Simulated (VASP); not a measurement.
Input of a VASP 6.6.1 run:

INCAR

```
PREC = Accurate
ENCUT = 520
EDIFF = 1E-6
ISMEAR = 1
SIGMA = 0.15
LREAL = Auto
LASPH = T
NELM = 100
ALGO = Fast
ISIF = 2
LWAVE = F
LCHARG = F
GGA = PE
NBANDS = 84
```

The input KPOINTS:

```
Automatic mesh
0
Gamma
  3 3 3
```

The input POSCAR:

```
Zn2PtRh4O8
1.0
   -0.0218350000      4.5423660000      4.5815240000
    4.5111650000     -0.0002430000      4.5599330000
    4.5159050000      4.5255140000     -0.0049830000
Rh O Zn Pt
4 8 2 1
Direct
    0.6292057404      0.6245322086      0.6199534460
    0.1253191410      0.6283234617      0.6115873860
    0.6347838872      0.6145969929      0.1342010212
    0.6268245515      0.1331485298      0.6249451055
    0.3767431841      0.3766959273      0.3917579543
    0.3962375647      0.8785574233      0.8591007448
    0.3867251129      0.3723347864      0.8631478045
    0.8609748325      0.3991077624      0.8831054720
    0.8593760094      0.3771486942      0.3848261834
    0.8681892313      0.8663880085      0.8669616947
    0.3971246227      0.8702760263      0.3980255267
    0.8502054931      0.8928337515      0.3959378832
    0.0095568522      1.0000170585      0.9941266967
    0.2373978807      0.2524819623      0.2558538745
    0.2215646790      0.9206062393      0.2148635145
```

Potentials or basis: VASP PAW PBE potentials, release 64 (Rh_pv, O, Zn, Pt).

Command:

```console
$ cat potpaw_PBE.64/Rh_pv/POTCAR potpaw_PBE.64/O/POTCAR potpaw_PBE.64/Zn/POTCAR potpaw_PBE.64/Pt/POTCAR > POTCAR
$ mpirun -np 1 vasp_std > vasp.out
```

**Question.** Predict the band gap on the k mesh.

**Answer.** 0.04 eV, indirect (least direct gap 0.09 eV).

**Question.** Predict the largest force.

**Answer.** 7.004 eV/Å.

Forces in eV/Å, atoms in the order of the input:
```
Rh   0.287  1.127 -0.368
Rh   1.397  2.844 -6.013
Rh  -3.969  1.928  1.004
Rh  -0.141 -0.005 -0.674
O    0.743  0.754  0.927
O   -1.860 -0.017  1.923
O   -0.833 -1.378  1.386
O    0.496 -0.690  0.769
O    1.394 -1.216 -1.126
O   -0.683 -0.698 -0.440
O    1.687  5.605  2.159
O    1.282  0.549 -1.743
Zn  -1.590 -6.529 -1.976
Zn   1.950  0.015  2.604
Pt  -0.160 -2.291  1.568
```

Caveat: spin-orbit coupling is left out, which moves the levels of the heavy elements.

The PBE single point behind this (15 atoms in its input) took 9.1 min of wall time on one MPI rank of Intel Xeon Platinum 8488C (Sapphire Rapids). The host was shared with other jobs, which can slow a run.
